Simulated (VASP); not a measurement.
VASP runs on TiC (rock salt) share one base input (PBE GGA, plane waves, VASP's PBE PAW potentials (set 64)) and change the settings named in each case.

### INCAR
```
SYSTEM = TiC
LASPH = T   ! aspherical one-centre terms
SIGMA = 0.1
GGA = PE   ! PBE
LREAL = F   ! projection in real space or not
LWAVE = F
ALGO = Normal
LCHARG = F
ISIF = 2
PREC = Accurate
ISMEAR = 1   ! Methfessel-Paxton
LMAXMIX = 4   ! l cut-off of mixed one-centre charges
NELM = 100   ! most electronic steps
EDIFF = 1E-6   ! SCF stop (eV)
ENCUT = 520   ! plane-wave cut-off (eV)
```

POSCAR:
```
TiC
2.2113730
  0.0000000000   0.9711012118   0.9866856473
  1.0000000000   0.0000000000   0.9866856473
  1.0000000000   0.9711012118   0.0000000000
Ti C
1 1
direct
  0.0000000000   0.0000000000   0.0000000000
  0.4802620000   0.5197380000   0.5197380000
```

**KPOINTS**
```
kpoints
0
G
13 13 13
```

POTCAR, in this order: Ti_sv C (PBE.64 set). Program: vasp_std.

```csv
change,E (eV/atom),P (GPa),largest force (eV/Å),plane waves
base run,-9.3332,-3.30,0.646,566
PREC = Low,-9.3334,-3.29,0.646,566
PREC = Normal,-9.3332,-3.30,0.646,566
PREC = Single,-9.3332,-3.30,0.646,566
ADDGRID = .TRUE.,-9.3332,-3.30,0.646,566
LASPH = .FALSE.,-9.3327,-3.31,0.647,566
LREAL = Auto,-9.3338,-3.24,0.646,566
```

The compound is TiC in the rock salt structure. The cell was not relaxed at this level: it is strained away from cubic, with unequal axes, and atoms are displaced from their ideal sites.
